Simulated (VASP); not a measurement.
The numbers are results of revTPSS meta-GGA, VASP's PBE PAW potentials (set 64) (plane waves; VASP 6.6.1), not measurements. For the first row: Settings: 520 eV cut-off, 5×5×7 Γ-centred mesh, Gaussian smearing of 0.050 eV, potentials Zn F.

```
system         energy (eV/atom)
-------------  ----------------
ZnF2 (rutile)           -3.2417
Zn atom                  5.3893
F atom                  -2.4403
```

Atoms are spin-polarised in a large box without symmetry, with the spin fixed by Hund's rule, and may not be in the lowest state of each functional; no zero-point energy is added.

**Question.** What is the cohesive energy per atom of ZnF$_{2}$?

**Answer.** The references average (2×(5.3893) + 4×(-2.4403))/6 = 0.1696 eV, so the cohesive energy is 0.1696 − (-3.2417) = 3.411 eV/atom. Measured: 3.660 eV/atom at 0 K (as given by CRC Handbook of Chemistry and Physics, Standard Thermodynamic Properties of Chemical Substances; atomisation enthalpy at 298 K (3.640) less the gas atoms' H298-H0 (0.066), plus the solid's thermal (0.042) and zero-point (0.043) energy from a Debye model with theta = 446 K fitted to S(298) = 73.7 J/(mol K); atoms in their measured spin-orbit ground levels; the uncertainty is an estimate of this correction alone).
